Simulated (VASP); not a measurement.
# TeRh (Fm-3m) in VASP: further runs, part 2 of 2

VASP 6.6.1. The steps go on from the part before.

## Step 5: Single point, PBEsol (20.39 Å³/atom)

This run uses another cell than the first one, of 20.39 Å³/atom.

INCAR

```
PREC     = Accurate       # precision mode
ENCUT    = 520            # plane-wave cutoff, eV
EDIFF    = 1E-7           # SCF threshold, eV
ISMEAR   = 0              # smearing method
SIGMA    = 0.05           # smearing width, eV
LREAL    = False          # projectors in reciprocal space
LASPH    = True           # aspherical terms in the spheres
NELM     = 60             # most SCF steps
ALGO     = Normal         # electronic algorithm
ISIF     = 2              # what is computed and relaxed
LWAVE    = False          # write WAVECAR
LCHARG   = False          # write CHGCAR
GGA      = PS             # functional
NBANDS   = 18             # bands
```

KPOINTS

```
Automatic mesh
0
Gamma
  10 10 10
```

POSCAR

```
TeRh
1.0
    0.0000000000      2.7319448395      2.7319448395
    2.7319448395      0.0000000000      2.7319448395
    2.7319448395      2.7319448395      0.0000000000
Rh Te
1 1
Direct
    0.5000000000      0.5000000000      0.5000000000
    0.0000000000      0.0000000000      0.0000000000
```

Potentials or basis: VASP PAW PBE potentials, release 64 (Rh_pv, Te).

On the command line:

```sh
$ cat potpaw_PBE.64/Rh_pv/POTCAR potpaw_PBE.64/Te/POTCAR > POTCAR
$ mpirun -np 1 vasp_std > vasp.out
```

OUTCAR:

```text
PREC = Accurate
   ENCUT = 520
   EDIFF = 1E-7
   ISMEAR = 0
   LREAL = False
   LASPH = True
   NELM = 60
   ISIF = 2
   GGA = PS

 ion  position               nearest neighbor table
   1  0.500  0.500  0.500-   2 2.73   2 2.73   2 2.73   2 2.73   2 2.73   2 2.73
   2  0.000  0.000  0.000-   1 2.73   1 2.73   1 2.73   1 2.73   1 2.73   1 2.73

  LATTYP: Found a face centered cubic cell.
 ALAT       =     5.4638896790

  Lattice vectors:

 A1 = (   0.0000000000,   2.7319448395,   2.7319448395)
 A2 = (   2.7319448395,   0.0000000000,   2.7319448395)
 A3 = (   2.7319448395,   2.7319448395,   0.0000000000)

Analysis of symmetry for initial positions (statically):
=====================================================================
 Subroutine PRICEL returns:
 Original cell was already a primitive cell.

 Routine SETGRP: Setting up the symmetry group for a
 face centered cubic supercell.

 Subroutine GETGRP returns: Found 48 space group operations
 (whereof 48 operations were pure point group operations)
 out of a pool of 48 trial point group operations.

The static configuration has the point symmetry O_h .

Analysis of symmetry for dynamics (positions and initial velocities):
=====================================================================
 Subroutine PRICEL returns:
 Original cell was already a primitive cell.

 Routine SETGRP: Setting up the symmetry group for a
 face centered cubic supercell.

 Subroutine GETGRP returns: Found 48 space group operations
 (whereof 48 operations were pure point group operations)
 out of a pool of 48 trial point group operations.

The dynamic configuration has the point symmetry O_h .

 Subroutine INISYM returns: Found 48 space group operations
 (whereof 48 operations are pure point group operations),
 and found     1 'primitive' translations

----------------------------------------------------------------------------------------

[... 104 lines left out ...]
   NUPDOWN=      -1.0000    fix difference up-down
   EMIN   =  10.00;   EMAX   =-10.00  energy-range for DOS
   EFERMI =   0.00;   METHOD = LEGACY
   ISMEAR =     0;   SIGMA  =   0.05  broadening in eV -4-tet -1-fermi 0-gaus
   EFERMI_NEDOS =   21; number of points for ismear=-14 and -15
   IALGO  =     38    algorithm
   IMIX   =      4    mixing-type and parameters
     AMIX     =   0.40;   BMIX     =  1.00
     AMIX_MAG =   1.60;   BMIX_MAG =  1.00
  volume/ion in A,a.u.               =      20.39       137.60
  Fermi-wavevector in a.u.,A,eV,Ry     =   1.312198  2.479694 23.427373  1.721863
  Thomas-Fermi vector in A             =   2.442607
   LORBIT       =      0    0 simple, 1 ext, 2 COOP (PROOUT), +10 PAW based schemes
   GGA     = PS    functional components
   LHFCALC =     F    Hartree Fock is set to
   AEXX    =    0.0000 exact exchange contribution
   IVDW    =     0    specifies the selected vdW correction
   LEPSILON=     F    determine dielectric tensor
   LRPA    =     F    only Hartree local field effects (RPA)
 non-spin polarized calculation
 Gauss-broadening in eV      SIGMA  =   0.05
  energy-cutoff  :      520.00
  volume of cell :       40.78
 maximum number of plane-waves:      1113
 NGX is ok and might be reduce to    30
   NGX = 15   NGY = 15   NGZ = 15

 number of electron      21.0000005 magnetization

 Free energy of the ion-electron system (eV)
  ---------------------------------------------------
  ext. energy  EPLUGINS =         0.00000000
  ---------------------------------------------------
  free energy    TOTEN  =       -11.77298102 eV

  energy without entropy =      -11.76961690  energy(sigma->0) =      -11.77129896

 E-fermi :   9.3641     XC(G=0): -11.6413

 val. band max:        9.3260722347   @ k =   0.1000   0.1000   0.0000
 cond. band min:       9.3782642214   @ k =   0.5000   0.3000   0.1000
 fundamental gap:      0.0521919867
 Fermi energy:         9.3640881153

 k-point     1 :       0.0000    0.0000    0.0000
  band No.  band energies     occupation
      1     -36.3019      2.00000
      2     -36.3019      2.00000
      3     -36.3019      2.00000
      4      -4.0775      2.00000
      5       7.1602      2.00000
      6       7.1602      2.00000
[... 481 lines left out ...]
      5       3.9628      2.00000
      6       5.9345      2.00000
[... 10 lines left out ...]
     17      22.2161      0.00000
     18      23.6809      0.00000

 [... further k-points ...]
[... 5 lines left out ...]
  --------------------------------------------------------------------------------------
  -------------------------------------------------------------------------------------
  Total       -1.2704738     -1.2704738     -1.2704738      0.0000000      0.0000000      0.0000000
  in kB      -49.9149370    -49.9149370    -49.9149370      0.0000000      0.0000000      0.0000000
  external PRESSURE =     -49.9149370 kB  Pullay stress =       0.0000000 kB

 VOLUME and BASIS-vectors are now :
 -----------------------------------------------------------------------------
  energy-cutoff  :      520.00
  volume of cell :       40.78
      direct lattice vectors                 reciprocal lattice vectors
     0.000000000  2.731944840  2.731944840    -0.183019801  0.183019801  0.183019801
     2.731944840  0.000000000  2.731944840     0.183019801 -0.183019801  0.183019801
     2.731944840  2.731944840  0.000000000     0.183019801  0.183019801 -0.183019801

 POSITION                                       TOTAL-FORCE (eV/Angst)
 -----------------------------------------------------------------------------------
      2.73194      2.73194      2.73194        -0.000000     -0.000000     -0.000000
      0.00000      0.00000      0.00000         0.000000      0.000000      0.000000
 -----------------------------------------------------------------------------------
    total drift:                                0.000000     -0.000000      0.000000

  FREE ENERGIE OF THE ION-ELECTRON SYSTEM (eV)
  ---------------------------------------------------
  free  energy   TOTEN  =       -11.7729810180 eV

  energy  without entropy=      -11.7696168998  energy(sigma->0) =      -11.77129896
```

OSZICAR:

```text
N       E                     dE             d eps       ncg     rms          rms(c)
DAV:   1     0.149852540748E+03    0.14985E+03   -0.11658E+04  1748   0.108E+03
DAV:   2    -0.843202121427E+01   -0.15828E+03   -0.15403E+03  1882   0.304E+02
DAV:   3    -0.118718708752E+02   -0.34398E+01   -0.34120E+01  2048   0.464E+01
DAV:   4    -0.118987943205E+02   -0.26923E-01   -0.26910E-01  1984   0.437E+00
DAV:   5    -0.118992384039E+02   -0.44408E-03   -0.44408E-03  1956   0.559E-01    0.887E+00
DAV:   6    -0.118047807328E+02    0.94458E-01   -0.20529E-01  1802   0.434E+00    0.493E+00
DAV:   7    -0.117891660987E+02    0.15615E-01   -0.75966E-02  1782   0.256E+00    0.243E+00
DAV:   8    -0.117735764430E+02    0.15590E-01   -0.64842E-02  1816   0.245E+00    0.683E-01
DAV:   9    -0.117732462929E+02    0.33015E-03   -0.10572E-03  1832   0.258E-01    0.460E-01
DAV:  10    -0.117729866426E+02    0.25965E-03   -0.89074E-04  1814   0.245E-01    0.436E-02
DAV:  11    -0.117729806579E+02    0.59847E-05   -0.25525E-05  1958   0.486E-02    0.139E-02
DAV:  12    -0.117729812279E+02   -0.57002E-06   -0.22664E-06  1886   0.101E-02    0.932E-03
DAV:  13    -0.117729810117E+02    0.21627E-06   -0.23987E-07  1696   0.455E-03    0.362E-03
DAV:  14    -0.117729810180E+02   -0.63919E-08   -0.86896E-09   934   0.582E-04
   1 F= -.11772981E+02 E0= -.11771299E+02  d E =-.336412E-02
```

stdout:

```text
POSCAR found type information on POSCAR RhTe
 POSCAR found :  2 types and       2 ions
 scaLAPACK will be used
 -----------------------------------------------------------------------------
|                                                                             |
|                                                                             |
|     You enforced a specific xc type in the INCAR file but a different       |
|     I HOPE YOU KNOW WHAT YOU ARE DOING!                                     |
|                                                                             |
 -----------------------------------------------------------------------------

 LDA part: xc-table for (Slater+PW92), standard interpolation
 POSCAR, INCAR and KPOINTS ok, starting setup
 FFT: planning ... GRIDC
 FFT: planning ... GRID_SOFT
 FFT: planning ... GRID
 WAVECAR not read
 entering main loop
```

Run time: 17 s. Hardware: 1 thread of Intel Xeon 6975P-C (Granite Rapids), shared host; peak memory 0.19 GiB.

Results:

- Free energy: -11.7730 eV
- Pressure: -5.0 GPa
- Band gap on the k mesh: zero (an odd number of electrons rules out a gap without spin polarisation)

Levels at points of the mesh, in eV from the Fermi level:
| k point | band 8 | band 9 | band 10 | band 11 | band 12 | band 13 |
| --- | --- | --- | --- | --- | --- | --- |
| (0.00, 0.00, 0.00) | -2.20 | -2.20 | -0.16 | -0.16 | -0.16 | 4.64 |
| (0.50, 0.00, 0.00) | -1.37 | -1.37 | -0.82 | 3.61 | 3.61 | 3.68 |
| (0.50, 0.50, 0.00) | -2.39 | -1.79 | -1.03 | -1.03 | -0.31 | 1.99 |

Caveat: the cell is stretched beyond the rest volume of this level; the PAW data sets were made with another functional, which shifts forces and pressure a little; spin-orbit coupling is left out, which moves the levels of the heavy elements.

## Step 6: The runs side by side

| cell | gap on the mesh (eV) | pressure (GPa) |
| --- | --- | --- |
| a = 3.808 Å, angles 60.0°, 2 atoms | none | 0.4 |
| a = 3.813 Å, angles 60.0°, 2 atoms | none | -0.1 |
| a = 3.839 Å, angles 60.0°, 2 atoms | none | -2.7 |
| a = 3.864 Å, angles 60.0°, 2 atoms | none | -5.0 |

Alike in all rows: task single point; level PBEsol; potentials or basis VASP PAW PBE potentials, release 64 (Rh_pv, Te); no spin polarisation; k mesh 10 × 10 × 10; cutoff (eV) 520; smearing gaussian 0.05 eV.

Caveats: the PAW data sets were made with another functional, which shifts forces and pressure a little; spin-orbit coupling is left out, which moves the levels of the heavy elements; the cell is stretched beyond the rest volume of this level (at least some runs).

Total energies depend on the potentials used, so only differences within one code and one set of settings carry meaning.
